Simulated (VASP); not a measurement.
These are PBE GGA, VASP's PBE PAW potentials (set 64) (plane waves; VASP) values and carry that method's errors.

A VASP calculation is set up with these files.

### INCAR
```
DIPOL  =  0.5 0.5 0.5
EDIFF  =  1E-5   # SCF stop (eV)
NSW  =  50
LREAL  =  Auto   # projection in real space or not
ISIF  =  2   # forces and stress, cell fixed
LMAXMIX  =  4   # l cut-off of mixed one-centre charges
GGA  =  PE   # PBE
ALGO  =  Normal   # blocked Davidson
ENCUT  =  450   # plane-wave cut-off (eV)
LDIPOL  =  .TRUE.
NELM  =  100
LCHARG  =  .FALSE.
LWAVE  =  .TRUE.
LASPH  =  .TRUE.   # aspherical one-centre terms
ISMEAR  =  0   # Gaussian
IDIPOL  =  3
SIGMA  =  0.05
SYSTEM  =  CdF2(110) slab
IBRION  =  2
NELMIN  =  4
PREC  =  Normal
EDIFFG  =  -0.03   # ionic stop
```

**KPOINTS**
```
K-points
0
Gamma
5 4 1
```

### POSCAR
```
CdF2(110) slab
1
    3.8811511410     0.0000000000     0.0000000000
    0.0000000000     5.4887759340    -0.0000000000
   -0.0000000000    -0.0000000000    26.9183390484
F Cd
12 6
Direct
  0.0000000000   0.2500000000   0.3197720000
  0.0000000000   0.7500000000   0.3197720000
  0.5000000000   0.2500000000   0.3918630000
  0.0000000000   0.2500000000   0.4639540000
  0.0000000000   0.7500000000   0.4639540000
  0.5000000000   0.7500000000   0.3918630000
  0.5000000000   0.2500000000   0.5360460000
  0.0000000000   0.2500000000   0.6081370000
  0.0000000000   0.7500000000   0.6081370000
  0.5000000000   0.7500000000   0.5360460000
  0.5000000000   0.2500000000   0.6802280000
  0.5000000000   0.7500000000   0.6802280000
  0.5000000000   0.5000000000   0.3197720000
  0.0000000000   0.0000000000   0.3918630000
  0.5000000000   0.5000000000   0.4639540000
  0.0000000000   0.0000000000   0.5360460000
  0.5000000000   0.5000000000   0.6081370000
  0.0000000000   0.0000000000   0.6802280000
```

POTCAR, in this order: F Cd (PBE.64 set). Program: vasp_std.

The run wrote:

OSZICAR:
```
...
DAV:   5    -0.640263651430E+02    0.99217E-03   -0.33962E-03  1812   0.396E-01    0.682E-02
DAV:   6    -0.640264381579E+02   -0.73015E-04   -0.10729E-03  1780   0.195E-01    0.705E-02
DAV:   7    -0.640265395647E+02   -0.10141E-03   -0.91430E-05  1772   0.834E-02    0.437E-02
DAV:   8    -0.640268961626E+02   -0.35660E-03   -0.16185E-04  1698   0.129E-01    0.320E-02
DAV:   9    -0.640269939271E+02   -0.97764E-04   -0.87928E-05  1780   0.468E-02    0.150E-02
DAV:  10    -0.640271189057E+02   -0.12498E-03   -0.16416E-05  1272   0.275E-02    0.142E-02
DAV:  11    -0.640272297175E+02   -0.11081E-03   -0.15438E-05  1317   0.172E-02    0.658E-03
DAV:  12    -0.640273380392E+02   -0.10832E-03   -0.15530E-05  1288   0.266E-02    0.710E-03
DAV:  13    -0.640273828975E+02   -0.44858E-04   -0.67916E-06  1192   0.102E-02    0.288E-03
DAV:  14    -0.640274035572E+02   -0.20660E-04   -0.18981E-06  1121   0.562E-03    0.216E-03
DAV:  15    -0.640274138421E+02   -0.10285E-04   -0.86429E-07  1121   0.420E-03    0.127E-03
DAV:  16    -0.640274162272E+02   -0.23851E-05   -0.45858E-07  1142   0.269E-03
   2 F= -.64027416E+02 E0= -.64027416E+02  d E =-.174646E+00
       N       E                     dE             d eps       ncg     rms          rms(c)
DAV:   1    -0.640222795153E+02    0.51343E-02   -0.80067E+01  1674   0.310E+01    0.134E+00
DAV:   2    -0.641027622891E+02   -0.80483E-01   -0.95069E-01  1815   0.354E+00    0.656E-01
DAV:   3    -0.640970296410E+02    0.57326E-02   -0.12484E-02  1868   0.761E-01    0.419E-01
DAV:   4    -0.640930620876E+02    0.39676E-02   -0.43667E-03  2071   0.684E-01    0.135E-01
DAV:   5    -0.640924415950E+02    0.62049E-03   -0.37180E-03  1831   0.391E-01    0.649E-02
DAV:   6    -0.640925390084E+02   -0.97413E-04   -0.89186E-04  1772   0.152E-01    0.763E-02
DAV:   7    -0.640925623427E+02   -0.23334E-04   -0.48148E-05  1703   0.811E-02    0.481E-02
DAV:   8    -0.640929451483E+02   -0.38281E-03   -0.22120E-04  1735   0.186E-01    0.477E-02
DAV:   9    -0.640929885049E+02   -0.43357E-04   -0.10256E-04  1812   0.552E-02    0.185E-02
DAV:  10    -0.640931095274E+02   -0.12102E-03   -0.20775E-05  1304   0.239E-02    0.120E-02
DAV:  11    -0.640932445769E+02   -0.13505E-03   -0.22827E-05  1315   0.189E-02    0.710E-03
DAV:  12    -0.640933123974E+02   -0.67821E-04   -0.77319E-06  1243   0.230E-02    0.608E-03
DAV:  13    -0.640933515681E+02   -0.39171E-04   -0.53242E-06  1129   0.828E-03    0.283E-03
DAV:  14    -0.640933729991E+02   -0.21431E-04   -0.19086E-06  1166   0.560E-03    0.234E-03
DAV:  15    -0.640933907244E+02   -0.17725E-04   -0.13311E-06  1113   0.609E-03    0.423E-03
DAV:  16    -0.640933955806E+02   -0.48561E-05   -0.82829E-07  1169   0.525E-03
   3 F= -.64093396E+02 E0= -.64093396E+02  d E =-.240625E+00
       N       E                     dE             d eps       ncg     rms          rms(c)
DAV:   1    -0.640921716964E+02    0.12190E-02   -0.58035E+00  1674   0.842E+00    0.341E-01
DAV:   2    -0.640973408416E+02   -0.51691E-02   -0.62149E-02  1814   0.906E-01    0.179E-01
DAV:   3    -0.640969498924E+02    0.39095E-03   -0.67593E-04  1839   0.186E-01    0.110E-01
DAV:   4    -0.640965863536E+02    0.36354E-03   -0.39498E-04  1834   0.216E-01    0.250E-02
DAV:   5    -0.640965861547E+02    0.19887E-06   -0.39145E-04  1759   0.964E-02    0.321E-02
DAV:   6    -0.640965819811E+02    0.41737E-05   -0.12845E-05  1212   0.306E-02
   4 F= -.64096582E+02 E0= -.64096582E+02  d E =-.243811E+00
       N       E                     dE             d eps       ncg     rms          rms(c)
DAV:   1    -0.641074280875E+02   -0.10842E-01   -0.37020E+01  1674   0.230E+01    0.799E-01
DAV:   2    -0.641440391645E+02   -0.36611E-01   -0.43903E-01  1815   0.263E+00    0.315E-01
DAV:   3    -0.641420301933E+02    0.20090E-02   -0.53195E-03  1884   0.470E-01    0.209E-01
DAV:   4    -0.641405027289E+02    0.15275E-02   -0.12017E-03  1980   0.412E-01    0.107E-01
DAV:   5    -0.641397391061E+02    0.76362E-03   -0.15144E-03  1972   0.465E-01    0.495E-02
DAV:   6    -0.641398028081E+02   -0.63702E-04   -0.16614E-03  1823   0.223E-01    0.584E-02
DAV:   7    -0.641398042337E+02   -0.14255E-05   -0.11019E-04  1810   0.463E-02    0.563E-02
DAV:   8    -0.641397886037E+02    0.15630E-04   -0.24569E-05  1437   0.367E-02    0.394E-02
DAV:   9    -0.641397809444E+02    0.76593E-05   -0.92243E-05  1743   0.131E-01
   5 F= -.64139781E+02 E0= -.64139781E+02  d E =-.431990E-01
       N       E                     dE             d eps       ncg     rms          rms(c)
DAV:   1    -0.641356970672E+02    0.40915E-02   -0.18048E+01  1674   0.160E+01    0.550E-01
DAV:   2    -0.641533809505E+02   -0.17684E-01   -0.21309E-01  1807   0.181E+00    0.211E-01
DAV:   3    -0.641524018797E+02    0.97907E-03   -0.25048E-03  1876   0.324E-01    0.146E-01
DAV:   4    -0.641515765463E+02    0.82533E-03   -0.67565E-04  1879   0.305E-01    0.666E-02
DAV:   5    -0.641512651369E+02    0.31141E-03   -0.85915E-04  1988   0.292E-01    0.318E-02
DAV:   6    -0.641512896657E+02   -0.24529E-04   -0.68808E-04  1810   0.140E-01    0.407E-02
DAV:   7    -0.641512866535E+02    0.30122E-05   -0.29514E-05  1592   0.246E-02
   6 F= -.64151287E+02 E0= -.64151287E+02  d E =-.547047E-01
       N       E                     dE             d eps       ncg     rms          rms(c)
DAV:   1    -0.641508210058E+02    0.46866E-03   -0.12265E+00  1679   0.413E+00    0.150E-01
DAV:   2    -0.641519320398E+02   -0.11110E-02   -0.14177E-02  1828   0.475E-01    0.530E-02
DAV:   3    -0.641518312342E+02    0.10081E-03   -0.20418E-04  1860   0.105E-01    0.385E-02
DAV:   4    -0.641517326069E+02    0.98627E-04   -0.62501E-05  1700   0.135E-01    0.148E-02
DAV:   5    -0.641517045986E+02    0.28008E-04   -0.11739E-04  1836   0.108E-01    0.126E-02
DAV:   6    -0.641517119981E+02   -0.73995E-05   -0.74814E-05  1765   0.441E-02
   7 F= -.64151712E+02 E0= -.64151712E+02  d E =-.551300E-01
       N       E                     dE             d eps       ncg     rms          rms(c)
DAV:   1    -0.641536835186E+02   -0.19789E-02   -0.11828E+01  1674   0.121E+01    0.474E-01
DAV:   2    -0.641619460251E+02   -0.82625E-02   -0.10430E-01  1788   0.125E+00    0.165E-01
DAV:   3    -0.641616644039E+02    0.28162E-03   -0.11346E-03  1876   0.197E-01    0.112E-01
DAV:   4    -0.641614414401E+02    0.22296E-03   -0.26004E-04  1820   0.181E-01    0.362E-02
DAV:   5    -0.641614216547E+02    0.19785E-04   -0.32385E-04  1807   0.114E-01    0.198E-02
DAV:   6    -0.641614244978E+02   -0.28431E-05   -0.64110E-05  1780   0.383E-02
   8 F= -.64161424E+02 E0= -.64161424E+02  d E =-.971250E-02
       N       E                     dE             d eps       ncg     rms          rms(c)
DAV:   1    -0.641578905821E+02    0.35311E-02   -0.93558E+00  1674   0.107E+01    0.424E-01
DAV:   2    -0.641643508748E+02   -0.64603E-02   -0.82364E-02  1823   0.112E+00    0.146E-01
DAV:   3    -0.641641122257E+02    0.23865E-03   -0.94408E-04  1887   0.187E-01    0.101E-01
DAV:   4    -0.641639105101E+02    0.20172E-03   -0.20130E-04  1755   0.184E-01    0.312E-02
DAV:   5    -0.641638946547E+02    0.15855E-04   -0.30315E-04  1815   0.113E-01    0.183E-02
DAV:   6    -0.641639007810E+02   -0.61263E-05   -0.69915E-05  1749   0.408E-02
   9 F= -.64163901E+02 E0= -.64163901E+02  d E =-.121888E-01
       N       E                     dE             d eps       ncg     rms          rms(c)
DAV:   1    -0.641628073938E+02    0.10873E-02   -0.15654E+00  1674   0.508E+00    0.177E-01
DAV:   2    -0.641651641730E+02   -0.23568E-02   -0.25599E-02  1755   0.619E-01    0.726E-02
DAV:   3    -0.641651245155E+02    0.39658E-04   -0.17707E-04  1813   0.678E-02    0.495E-02
DAV:   4    -0.641650999351E+02    0.24580E-04   -0.66520E-05  1579   0.718E-02    0.126E-02
DAV:   5    -0.641651095806E+02   -0.96455E-05   -0.52819E-05  1762   0.363E-02
  10 F= -.64165110E+02 E0= -.64165110E+02  d E =-.120880E-02
```

File OUTCAR:
```
------------------------ aborting loop because EDIFF is reached ----------------------------------------
  FORCE on cell =-STRESS in cart. coord.  units (eV):
  Direction    XX          YY          ZZ          XY          YZ          ZX
  --------------------------------------------------------------------------------------
  Total      -10.5101250     -2.6607127     -3.8287074      0.0000000      0.0000000      0.0000000
  in kB      -29.3652799     -7.4340290    -10.6974052      0.0000000      0.0000000      0.0000000
  external PRESSURE =     -15.8322380 kB  Pullay stress =       0.0000000 kB
  volume of cell :      573.44
      direct lattice vectors                 reciprocal lattice vectors
     3.881151141  0.000000000  0.000000000     0.257655516  0.000000000  0.000000000
     0.000000000  5.488775934  0.000000000     0.000000000  0.182189984  0.000000000
     0.000000000  0.000000000 26.918339048     0.000000000  0.000000000  0.037149395
 POSITION                                       TOTAL-FORCE (eV/Angst)
 -----------------------------------------------------------------------------------
      0.00000      1.44880      8.56271        -0.000000     -0.003834      0.005398
      0.00000      4.03997      8.56271        -0.000000      0.003834      0.005398
      1.94058      1.35037     10.57465        -0.000000      0.022676      0.004789
      3.88115      1.37216     12.47034        -0.000000      0.005888      0.001279
      3.88115      4.11661     12.47034        -0.000000     -0.005888      0.001279
      1.94058      4.13841     10.57465        -0.000000     -0.022676      0.004789
      1.94058      1.37223     14.44800        -0.000000     -0.005888     -0.001279
      0.00000      1.39402     16.34369         0.000000     -0.022676     -0.004789
      3.88115      4.09475     16.34369         0.000000      0.022676     -0.004789
      1.94058      4.11655     14.44800        -0.000000      0.005888     -0.001279
      1.94058      1.29559     18.35563        -0.000000      0.003834     -0.005398
      1.94058      4.19319     18.35563        -0.000000     -0.003834     -0.005398
      1.94058      2.74439      8.75895        -0.000000      0.000000      0.002374
      3.88115      5.48878     10.44366        -0.000000      0.000000     -0.007079
      1.94058      2.74439     12.53655        -0.000000      0.000000     -0.003941
      3.88115      5.48878     14.38179        -0.000000      0.000000      0.003941
      1.94058      2.74439     16.47468        -0.000000      0.000000      0.007079
      3.88115      5.48878     18.15939        -0.000000      0.000000     -0.002374
 -----------------------------------------------------------------------------------
    total drift:                                0.000000      0.000000     -0.000000
  FREE ENERGIE OF THE ION-ELECTRON SYSTEM (eV)
  ---------------------------------------------------
  free  energy   TOTEN  =       -64.1651095806 eV

  energy  without entropy=      -64.1651095806  energy(sigma->0) =      -64.16510958

 reached required accuracy - stopping structural energy minimisation
```
(Selected blocks of OUTCAR.)

File CONTCAR:
```
CdF2(110) slab
   1.00000000000000
     3.8811511410000001    0.0000000000000000    0.0000000000000000
     0.0000000000000000    5.4887759340000004    0.0000000000000000
     0.0000000000000000    0.0000000000000000   26.9183390484000000
  F               Cd
    12     6
Direct
     0.0000000000000000    0.2639573834368060    0.3180994291832274
     0.0000000000000000    0.7360426165631940    0.3180994291832274
     0.5000000000000000    0.2460231711985683    0.3928419595940697
     1.0000000000000000    0.2499940176862817    0.4632656035844829
     1.0000000000000000    0.7500059823137182    0.4632656035844829
     0.5000000000000000    0.7539768288014319    0.3928419595940697
     0.5000000000000000    0.2500059823137183    0.5367343964155172
     0.0000000000000000    0.2539768288014318    0.6071580404059301
     1.0000000000000000    0.7460231711985681    0.6071580404059301
     0.5000000000000000    0.7499940176862818    0.5367343964155172
     0.5000000000000000    0.2360426165631941    0.6819005708167726
     0.5000000000000000    0.7639573834368060    0.6819005708167726
     0.5000000000000000    0.5000000000000000    0.3253896061418590
     1.0000000000000000    1.0000000000000000    0.3879756853088961
     0.5000000000000000    0.5000000000000000    0.4657252246610406
     1.0000000000000000    1.0000000000000000    0.5342747753389595
     0.5000000000000000    0.5000000000000000    0.6120243146911040
     1.0000000000000000    1.0000000000000000    0.6746103938581409
```

**OUTCAR**
```
 val. band max:       -4.8172409538   @ k =   0.4000   0.0000   0.0000

 cond. band min:      -2.1142381789   @ k =   0.0000   0.0000   0.0000


 Fermi energy:        -4.5354590045

 k-point     1 :       0.0000    0.0000    0.0000
  band No.  band energies     occupation
      1     -25.6177      2.00000
      2     -25.5617      2.00000
      3     -25.2420      2.00000
      4     -25.2166      2.00000
      5     -25.2153      2.00000
      6     -24.9664      2.00000
      7     -24.8949      2.00000
      8     -24.7994      2.00000
      9     -24.7972      2.00000
     10     -24.6606      2.00000
     11     -24.4442      2.00000
     12     -24.4409      2.00000
     13     -10.6608      2.00000
     14     -10.6385      2.00000
     15     -10.6110      2.00000
     16     -10.5810      2.00000
     17     -10.5583      2.00000
     18     -10.4336      2.00000
     19     -10.3729      2.00000
     20     -10.3718      2.00000
     21     -10.3521      2.00000
     22     -10.2744      2.00000
     23     -10.1961      2.00000
     24     -10.1642      2.00000
     25     -10.0668      2.00000
     26     -10.0486      2.00000
     27     -10.0464      2.00000
     28     -10.0181      2.00000
     29      -9.9260      2.00000
     30      -9.9112      2.00000
     31      -9.8280      2.00000
     32      -9.7740      2.00000
     33      -9.7034      2.00000
     34      -9.6559      2.00000
     35      -9.6558      2.00000
     36      -9.6471      2.00000
     37      -9.6175      2.00000
     38      -9.5951      2.00000
     39      -9.5814      2.00000
     40      -9.5484      2.00000
     41      -9.5401      2.00000
     42      -9.4244      2.00000
     43      -8.2057      2.00000
     44      -8.1804      2.00000
     45      -7.9797      2.00000
     46      -7.6829      2.00000
     47      -7.6610      2.00000
     48      -7.3955      2.00000
     49      -7.3223      2.00000
     50      -7.1953      2.00000
     51      -6.8612      2.00000
...
```

At this cut-off the stress carries a Pulay error, which pulls relaxed volumes low.

The cell is a thin slab with vacuum, built from CdF2 (fluorite): (110) face.
